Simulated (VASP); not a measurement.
VASP runs on MgSe (space group Fm-3m) share one base input (PBE GGA, plane waves, VASP's PBE PAW potentials (set 64)) and change the settings named in each case.

INCAR:
```
! general
SYSTEM   =  MgSe
PREC     =  Accurate
ENCUT    =  300   ! plane-wave cut-off (eV)
LREAL    =  .FALSE.   ! projection in real space or not
LASPH    =  .TRUE.   ! aspherical one-centre terms

! electronic loop
EDIFF    =  1E-6
NELM     =  100
ALGO     =  Normal
LMAXMIX  =  4   ! l cut-off of mixed one-centre charges

! smearing
ISMEAR   =  0   ! Gaussian
SIGMA    =  0.01

! functional
GGA      =  PE   ! PBE

! ions
ISIF     =  2

! output
LWAVE    =  .FALSE.
LCHARG   =  .FALSE.
```

File KPOINTS:
```
Automatic mesh
0
Gamma
9 9 9
0 0 0
```

File POSCAR:
```
MgSe
1.0
  0.0000000000   2.7025610000   2.7025610000
  2.7025610000   0.0000000000   2.7025610000
  2.7025610000   2.7025610000   0.0000000000
Mg Se
1 1
direct
  0.0000000000   0.0000000000   0.0000000000
  0.5000000000   0.5000000000   0.5000000000
```

POTCAR, in this order: Mg Se (PBE.64 set). Program: vasp_std.

| change | E(σ→0) (eV/atom) | pressure (GPa) |
|---|---|---|
| base run | -3.7326 | 3.74 |
| GGA = PS | -4.0498 | … |
| GGA_COMPAT = .FALSE., LNONCOLLINEAR = .TRUE., LSORBIT = .TRUE., MAGMOM = 0.0 0.0 0.0 0.0 0.0 0.0, program vasp_ncl | -3.7412 | 3.74 |
| KPOINTS 1×1×1 Γ-centred mesh | 2.4134 | 56.13 |

Task: Complete the blanks.

Result: 
- GGA = PS, pressure (GPa): 1.63

Energies of different potentials or functionals have different zeros.

Left out are runs that ran out of time, are held back, or changed the cell or the kind of run, fixed moments of cells without a moment, rows past the twelfth, gaps on odd meshes, pressures of charged cells and columns that move by less than the noise.

The structure comes from a computed database's MgSe entry; how it stands against other phases isn't given here. The cell was not relaxed at this level, its lattice was scaled by up to 2.5 %.
